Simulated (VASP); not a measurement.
Calculation: PBE GGA, VASP's PBE PAW potentials (set 64) (plane waves; VASP).

VASP ran on this input.

File POSCAR:
```
VN
1
    0.0000000000     2.0391993714     2.0391993714
    2.0391993714    -0.0000000000     2.0391993714
    2.0391993714     2.0391993714    -0.0000000000
V N
1 1
Direct
  0.0000000000   0.0000000000   0.0000000000
  0.5000000000   0.5000000000   0.5000000000
```

### INCAR
```
NELM  =  100   # most electronic steps
EDIFFG  =  -0.02   # ionic stop
SYSTEM  =  VN
PREC  =  Accurate
LMAXMIX  =  4
LCHARG  =  .FALSE.
EDIFF  =  1E-6
ISMEAR  =  1
LWAVE  =  .FALSE.
ISIF  =  3
ENCUT  =  620   # plane-wave cut-off (eV)
ALGO  =  Normal   # blocked Davidson
IBRION  =  2   # conjugate gradients
LREAL  =  .FALSE.   # projection in real space or not
NSW  =  40   # most ionic steps
GGA  =  PE   # PBE
LASPH  =  .TRUE.   # aspherical one-centre terms
PSTRESS  =  100
SIGMA  =  0.1
```

**KPOINTS**
```
K-points
0
G
 15 15 15
0 0 0
```

POTCAR, in this order: V_sv N (PBE.64 set). Program: vasp_std.

The resulting files:

File OUTCAR:
```
 ion  position               nearest neighbor table
   1  0.000  0.000  0.000-   2 2.04   2 2.04   2 2.04   2 2.04   2 2.04   2 2.04
   2  0.500  0.500  0.500-   1 2.04   1 2.04   1 2.04   1 2.04   1 2.04   1 2.04
  LATTYP: Found a face centered cubic cell.
 ALAT       =     4.0783987428
 Subroutine PRICEL returns:
 Original cell was already a primitive cell.
 Subroutine GETGRP returns: Found 48 space group operations
The static configuration has the point symmetry O_h .
The dynamic configuration has the point symmetry O_h .
 Subroutine INISYM returns: Found 48 space group operations
 Subroutine IBZKPT returns following result:
 Found    120 irreducible k-points:

 Following reciprocal coordinates:
            Coordinates               Weight
  0.000000  0.000000  0.000000      1.000000
  0.066667  0.000000  0.000000      8.000000
  0.133333  0.000000  0.000000      8.000000
  0.200000  0.000000  0.000000      8.000000
  0.266667  0.000000  0.000000      8.000000
  0.333333  0.000000  0.000000      8.000000
  0.400000  0.000000  0.000000      8.000000
  0.466667  0.000000  0.000000      8.000000
  0.066667  0.066667  0.000000      6.000000
  0.133333  0.066667  0.000000     24.000000
  0.200000  0.066667  0.000000     24.000000
  0.266667  0.066667  0.000000     24.000000
  0.333333  0.066667  0.000000     24.000000
  0.400000  0.066667  0.000000     24.000000
  0.466667  0.066667  0.000000     24.000000
 -0.466667  0.066667  0.000000     24.000000
 -0.400000  0.066667  0.000000     24.000000
 -0.333333  0.066667  0.000000     24.000000
 -0.266667  0.066667  0.000000     24.000000
 -0.200000  0.066667  0.000000     24.000000
 -0.133333  0.066667  0.000000     24.000000
 -0.066667  0.066667  0.000000     12.000000
  0.133333  0.133333  0.000000      6.000000
  0.200000  0.133333  0.000000     24.000000
  0.266667  0.133333  0.000000     24.000000
  0.333333  0.133333  0.000000     24.000000
  0.400000  0.133333  0.000000     24.000000
  0.466667  0.133333  0.000000     24.000000
 -0.466667  0.133333  0.000000     24.000000
 -0.400000  0.133333  0.000000     24.000000
 -0.333333  0.133333  0.000000     24.000000
 -0.266667  0.133333  0.000000     24.000000
 -0.200000  0.133333  0.000000     24.000000
 -0.133333  0.133333  0.000000     12.000000
  0.200000  0.200000  0.000000      6.000000
  0.266667  0.200000  0.000000     24.000000
  0.333333  0.200000  0.000000     24.000000
  0.400000  0.200000  0.000000     24.000000
  0.466667  0.200000  0.000000     24.000000
 -0.466667  0.200000  0.000000     24.000000
   k-points           NKPTS =    120   k-points in BZ     NKDIM =    120   number of bands    NBANDS=     13
   number of dos      NEDOS =    301   number of ions     NIONS =      2
   total plane-waves  NPLWV =  13824
   dimension x,y,z NGX =    24 NGY =   24 NGZ =   24
   dimension x,y,z NGXF=    48 NGYF=   48 NGZF=   48
   ions per type =               1   1
   PREC   = accura    normal or accurate (medium, high low for compatibility)
   ISTART =      0    job   : 0-new  1-cont  2-samecut
   ICHARG =      2    charge: 1-file 2-atom 10-const
   ISPIN  =      1    spin polarized calculation?
   LNONCOLLINEAR =      F non collinear calculations
   LSORBIT =      F    spin-orbit coupling
   INIWAV =      1    electr: 0-lowe 1-rand  2-diag
   ENCUT  =  620.0 eV  45.57 Ry    6.75 a.u.   5.86  5.86  5.86*2*pi/ulx,y,z
   NELM   =    100;   NELMIN=  2; NELMDL= -5     # of ELM steps
   EDIFF  = 0.1E-05   stopping-criterion for ELM
   LREAL  =      F    real-space projection
   NLSPLINE    = F    spline interpolate recip. space projectors
   LMAXMIX     =    4 max onsite mixed and CHGCAR
...
```

File OSZICAR:
```
       N       E                     dE             d eps       ncg     rms          rms(c)
DAV:   1     0.161776645417E+03    0.16178E+03   -0.11116E+04  3120   0.180E+03
DAV:   2    -0.159368303977E+02   -0.17771E+03   -0.17197E+03  3323   0.459E+02
DAV:   3    -0.244704855063E+02   -0.85337E+01   -0.83966E+01  3428   0.103E+02
DAV:   4    -0.246098676810E+02   -0.13938E+00   -0.13916E+00  3580   0.123E+01
DAV:   5    -0.246118220502E+02   -0.19544E-02   -0.19540E-02  3514   0.120E+00    0.318E+01
DAV:   6    -0.203390415727E+02    0.42728E+01   -0.31801E+01  3959   0.747E+01    0.950E+00
DAV:   7    -0.194246227558E+02    0.91442E+00   -0.79400E+00  3602   0.370E+01    0.104E+01
DAV:   8    -0.193089334801E+02    0.11569E+00   -0.78964E-01  3328   0.138E+01    0.130E+00
DAV:   9    -0.192868278048E+02    0.22106E-01   -0.63391E-02  3475   0.393E+00    0.338E-01
DAV:  10    -0.192861348497E+02    0.69296E-03   -0.48754E-03  3253   0.904E-01    0.327E-01
DAV:  11    -0.192858914283E+02    0.24342E-03   -0.15540E-03  3160   0.542E-01    0.125E-01
DAV:  12    -0.192858760546E+02    0.15374E-04   -0.24726E-04  3160   0.211E-01    0.466E-02
DAV:  13    -0.192858714256E+02    0.46290E-05   -0.17107E-05  3165   0.557E-02    0.758E-03
DAV:  14    -0.192858713367E+02    0.88850E-07   -0.27007E-07  1585   0.725E-03
   1 F= -.18227353E+02 E0= -.18226954E+02  d E =-.182274E+02
```

### OUTCAR
```
------------------------ aborting loop because EDIFF is reached ----------------------------------------
  FORCE on cell =-STRESS in cart. coord.  units (eV):
  Direction    XX          YY          ZZ          XY          YZ          ZX
  --------------------------------------------------------------------------------------
  Total        1.0547895      1.0547895      1.0547895     -0.0000000     -0.0000000      0.0000000
  in kB       99.6477064     99.6477064     99.6477064     -0.0000000     -0.0000000      0.0000000
  external PRESSURE =      -0.3522936 kB  Pullay stress =     100.0000000 kB
  volume of cell :       16.96
      direct lattice vectors                 reciprocal lattice vectors
     0.000000000  2.039199371  2.039199371    -0.245194269  0.245194269  0.245194269
     2.039199371  0.000000000  2.039199371     0.245194269 -0.245194269  0.245194269
     2.039199371  2.039199371  0.000000000     0.245194269  0.245194269 -0.245194269
  FREE ENERGIE OF THE ION-ELECTRON SYSTEM (eV)
  ---------------------------------------------------
  free  energy   TOTEN  =       -19.2858713367 eV

  energy  without entropy=      -19.2846758354  energy(sigma->0) =      -19.28547284
  enthalpy is  TOTEN    =       -18.2273527725 eV   P V=        1.0585185642

 reached required accuracy - stopping structural energy minimisation
```
(Selected blocks of OUTCAR.)

The compound is VN in the rock salt structure, which distorts at low temperature. It was relaxed first under an external pressure of 10 GPa. The run is not spin-polarised, so no magnetic state was tried. VASP warned that the highest band is occupied, so more bands are needed.
